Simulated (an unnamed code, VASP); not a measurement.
# NiTe2 (1T-NiTe2, 1 layer) in two plane-wave programs, part 2 of 2

One calculation is typed for both programs; each brings its own data sets. How far apart do they land? Of the first pair: The structure shown is the start of the unnamed-code relaxation below; VASP solves that cell, so the two are compared at the walk's first step.

VASP 6.6.1 and the unnamed code.

So far: Starting point; the unnamed code: relaxation, PBE; VASP: single point, PBE, start cell, pair 1.

## Step 3: VASP: single point, PBE, start cell, pair 1 (continued)

Level of this step: PBE, no spin polarisation; plane waves and PAW (Te, Ni) (VASP).

Numbers of over 12 decimals in the logs are rounded to 6 here.

From OUTCAR (step 3):

```text
ion  position               nearest neighbor table
   1  0.667  0.333  0.449-   3 2.52   3 2.52   3 2.52   2 3.32   2 3.32   2 3.32
   2  0.333  0.667  0.551-   3 2.52   3 2.52   3 2.52   1 3.32   1 3.32   1 3.32
   3  0.000  0.000  0.500-   2 2.52   1 2.52   2 2.52   1 2.52   1 2.52   2 2.52

  LATTYP: Found a hexagonal cell.
 ALAT       =     3.7800000000
 C/A-ratio  =     6.4825296296

 Subroutine GETGRP returns: Found 12 space group operations
 (whereof 12 operations were pure point group operations)

The static configuration has the point symmetry D_3d.

 Found     19 irreducible k-points:

   k-points           NKPTS =     19   k-points in BZ     NKDIM =     19   number of bands    NBANDS=     17

   dimension x,y,z NGX =    28 NGY =   28 NGZ =  192
   dimension x,y,z NGXF=    56 NGYF=   56 NGZF=  384

   ENCUT  =  520.0 eV  38.22 Ry    6.18 a.u.   7.03  7.03 45.56*2*pi/ulx,y,z

   NELECT =      22.0000    total number of electrons

 k-points in reciprocal lattice and weights: Automatic mesh
   0.00000000  0.00000000  0.00000000       0.007
   0.08333333 -0.00000000  0.00000000       0.042
   0.16666667 -0.00000000  0.00000000       0.042
   0.25000000  0.00000000  0.00000000       0.042
   0.33333333  0.00000000  0.00000000       0.042
   0.41666667 -0.00000000  0.00000000       0.042
   0.50000000  0.00000000  0.00000000       0.021
   0.08333333  0.08333333  0.00000000       0.042
   0.16666667  0.08333333  0.00000000       0.083
[...]
0.33333333  0.25000000  0.00000000       0.083
   0.33333333  0.33333333  0.00000000       0.014

 dipolmoment           0.000000      0.000000      0.000000 electrons x Angstroem

 average (electrostatic) potential at core
       1 -96.5258       2 -96.5258       3 -93.7159

 E-fermi :  -1.4772

 k-point     1 :       0.0000    0.0000    0.0000
  band No.  band energies     occupation
    ...
      5      -5.6646      2.00000
      6      -4.2005      2.00000
      7      -4.2005      2.00000
      8      -3.3385      2.00000
      9      -2.0953      1.99999
     10      -1.3371      0.11457
     11      -1.3371      0.11457
     12      -0.0722      0.00000
     13      -0.0722      0.00000
     14       2.1836      0.00000
    ...

 k-point     2 :       0.0833   -0.0000    0.0000
  band No.  band energies     occupation
    ...
      7      -4.2349      2.00000
      8      -3.3941      2.00000
      9      -2.0383      1.99997
     10      -1.8373      1.99851
     11      -1.5810      1.77738
     12      -0.4368      0.00000
     13      -0.0220      0.00000
     14       2.2963      0.00000
     15       2.4208      0.00000
     16       3.0915      0.00000
    ...

 k-point     3 :       0.1667   -0.0000    0.0000
  band No.  band energies     occupation
    ...
      7      -4.3241      2.00000
      8      -3.6104      2.00000
      9      -2.7908      2.00000
     10      -2.1151      1.99999
     11      -1.6584      1.94812
     12      -1.2070      0.00896
     13       0.0177      0.00000
     14       2.5298      0.00000
     15       2.6651      0.00000
     16       3.0850      0.00000
    ...

  Total        2.4817948      2.4817947      2.6316996     -0.0000000      0.0000000      0.0000000
  in kB       13.1137201     13.1137199     13.9058124     -0.0000000      0.0000000      0.0000000
  external PRESSURE =      13.3777508 kB  Pullay stress =       0.0000000 kB

  energy-cutoff  :      520.00
  volume of cell :      303.21
      direct lattice vectors                 reciprocal lattice vectors
     3.780000000  0.000000000  0.000000000     0.264550265  0.152738168  0.000000000
    -1.890000000  3.273576000  0.000000000     0.000000000  0.305476335  0.000000000
     0.000000000  0.000000000 24.503962000     0.000000000  0.000000000  0.040809727

 POSITION                                       TOTAL-FORCE (eV/Angst)
 -----------------------------------------------------------------------------------
      1.89000      1.09119     11.00000         0.000000      0.000000     -1.049099
     -0.00000      2.18238     13.50396        -0.000000     -0.000000      1.049099
      0.00000      0.00000     12.25198         0.000000      0.000000      0.000000
 -----------------------------------------------------------------------------------
    total drift:                               -0.000000     -0.000000      0.000000

  FREE ENERGIE OF THE ION-ELECTRON SYSTEM (eV)
  ---------------------------------------------------
  free  energy   TOTEN  =       -12.1009661327 eV

  energy  without entropy=      -12.0918186586  energy(sigma->0) =      -12.09639240

 vacuum level on the upper side and lower side of the slab         2.856         2.856

 total charge
# of ion       s       p       d       tot
------------------------------------------
    1        1.393   1.918   0.061   3.373
    2        1.393   1.918   0.061   3.373
    3        0.470   0.603   8.402   9.476
--------------------------------------------------
tot          3.257   4.440   8.525  16.222

[... 3 further parts left out ...]
```

This run has no spin polarisation, so a moment on Ni, if there is one, isn't seen.

## Step 4: Side by side

Known differences besides the potentials themselves: the data sets hold 50 valence electrons in the unnamed code (on its default PAW (the set named soft_2) files) and 22 in VASP; the cutoff is 420 eV in the unnamed code and 520 eV in VASP. Total energies have different zeros and are not compared.

Forces (eV/Å; atoms numbered as in POSCAR):

```csv
atom,"unnamed code x, y, z","VASP x, y, z"
Te1,"0.000, 0.000, -1.059","0.000, 0.000, -1.049"
Te2,"0.000, 0.000, 1.059","0.000, 0.000, 1.049"
Ni3,"0.000, 0.000, 0.000","0.000, 0.000, 0.000"
```

The forces differ by 4.7 meV/Å r.m.s., which is 1.0 % of the r.m.s. force of 0.495 eV/Å (both taken over all components). Where the cell holds vacuum, a pressure given here is an average over it and none of the material.

## Step 5: unnamed code: relaxation, PBE

This run makes the geometry at which the two programs are then compared.

The structure compared here is the end of the unnamed-code relaxation.

This is the run of step 2 again, met here at its other cell.

## Step 6: VASP: single point, PBE, cell relaxed in part, pair 2

The same cell, functional, mesh and smearing now go to VASP, with its own data sets.

INCAR reads:

```
SYSTEM = NiTe2
PREC = Accurate
ENCUT = 600
EDIFF = 1E-06
NELM = 120
ISMEAR = -1
SIGMA = 0.05
LREAL = .FALSE.
ALGO = Normal
GGA = PE
NBANDS = 17
LASPH = .TRUE.
LORBIT = 11
LWAVE = .FALSE.
LCHARG = .FALSE.
ISIF = 2
LDIPOL = .TRUE.
IDIPOL = 3
DIPOL = 0.5 0.5 0.5
LVHAR = .TRUE.
GGA_COMPAT = .FALSE.
NELMDL = -8
```

POSCAR reads:

```
NiTe2
1.0
    3.7874158323      0.0000000000      0.0000000000
   -1.8937079162      3.2799983255      0.0000000000
    0.0000000000      0.0000000000     24.5039616610
Te Ni
2 1
Direct
    0.6666666667      0.3333333333      0.4444467632
    0.3333333333      0.6666666667      0.5555532368
    0.0000000000      0.0000000000      0.5000000000
```

KPOINTS reads:

```
Automatic mesh
0
Gamma
12 12 1
0 0 0
```

The projector-augmented-wave data sets are Te and Ni (PBE family, release 64).

On the command line:

```sh
> mpirun -np 1 vasp_std
```

What it wrote:

```text
[... set-up lines as in an earlier step ...]
 entering main loop
       N       E                     dE             d eps       ncg     rms          rms(c)
DAV:   1     0.140733233157E+03    0.14073E+03   -0.77100E+03   646   0.105E+03
DAV:   2    -0.180074903328E+00   -0.14091E+03   -0.13591E+03   821   0.209E+02
DAV:   3    -0.129668520619E+02   -0.12787E+02   -0.12629E+02   778   0.686E+01
DAV:   4    -0.134715033611E+02   -0.50465E+00   -0.48309E+00   964   0.137E+01
[...]
DAV:  25    -0.122168198674E+02   -0.40488E-05   -0.14700E-07   640   0.499E-03    0.948E-04
DAV:  26    -0.122168215492E+02   -0.16818E-05   -0.65697E-08   604   0.307E-03    0.575E-04
DAV:  27    -0.122168217345E+02   -0.18523E-06   -0.85013E-09   659   0.131E-03
   1 F= -.12216822E+02 E0= -.12211122E+02  d E =-.114005E-01
```

From OUTCAR (step 6):

```text
  Total       -0.0298460     -0.0298460     -0.0207418      0.0000000      0.0000000     -0.0000000
  in kB       -0.1570884     -0.1570884     -0.1091702      0.0000000      0.0000000     -0.0000000
  external PRESSURE =      -0.1411157 kB  Pullay stress =       0.0000000 kB

 POSITION                                       TOTAL-FORCE (eV/Angst)
 -----------------------------------------------------------------------------------
      1.89371      1.09333     10.89071         0.000000     -0.000000      0.003734
     -0.00000      2.18667     13.61326        -0.000000      0.000000     -0.003734
      0.00000      0.00000     12.25198         0.000000      0.000000     -0.000000
 -----------------------------------------------------------------------------------
    total drift:                                0.000000     -0.000000     -0.000000

  FREE ENERGIE OF THE ION-ELECTRON SYSTEM (eV)
  ---------------------------------------------------
  free  energy   TOTEN  =       -12.2168217345 eV

  energy  without entropy=      -12.2054212666  energy(sigma->0) =      -12.21112150

[... 1 part as in an earlier step ...]

[... 2 further parts left out ...]
[key lines of the parts left out:]
E-fermi :  -1.6321
```

## Step 7: Comparison

What differs besides the data sets and the points named for the pairs above, as far as they apply: the data sets hold 50 valence electrons in the unnamed code (on its default PAW (the set named soft_2) files) and 22 in VASP; the cutoff is 420 eV in the unnamed code and 600 eV in VASP; the unnamed code's pressure holds a Pulay correction, VASP's none. Total energies have different zeros and are not compared.

Compared:

```csv
quantity,unnamed code,VASP,difference
pressure (GPa),0.00,-0.01,+0.02
"work function, lower of the two faces (eV)",4.45,4.47,-0.01
"work function, higher of the two faces (eV)",4.45,4.47,-0.01
```

The largest component of a force difference here is 2 meV/Å. Where the cell holds vacuum, a pressure given here is an average over it and none of the material.

## Step 8: Results

* r.m.s. force difference (single point, PBE, start cell, pair 1): 0.96 % of the r.m.s. force
* difference in work function, lower of the two faces (single point, PBE, cell relaxed in part, pair 2): -0.014 eV

The r.m.s. force difference is 0.96 % of the r.m.s. force (single point, PBE, start cell, pair 1), within the 3 % picked in this series as the mark of a large difference. The data sets hold unlike numbers of valence electrons (50 in the unnamed code and 22 in VASP), so part of the differences may come from the potentials. How closely two codes agree says nothing of how well the functional describes the real material.

[Lines on the potential files, build, host, timing and source positions are cut from VASP's logs without a mark.]

[Logs are printed without paths, hosts, clocks, repeated set-up lines and the standing remarks that a program may print on its own settings, such as how far it seeks lower states.]

[Hosts, paths, dates, database ids (printed as entryN), source tags and the programs' standing remarks are cut or masked in the printed files.]

[VASP runs that did not converge can be left out without a line of their own.]
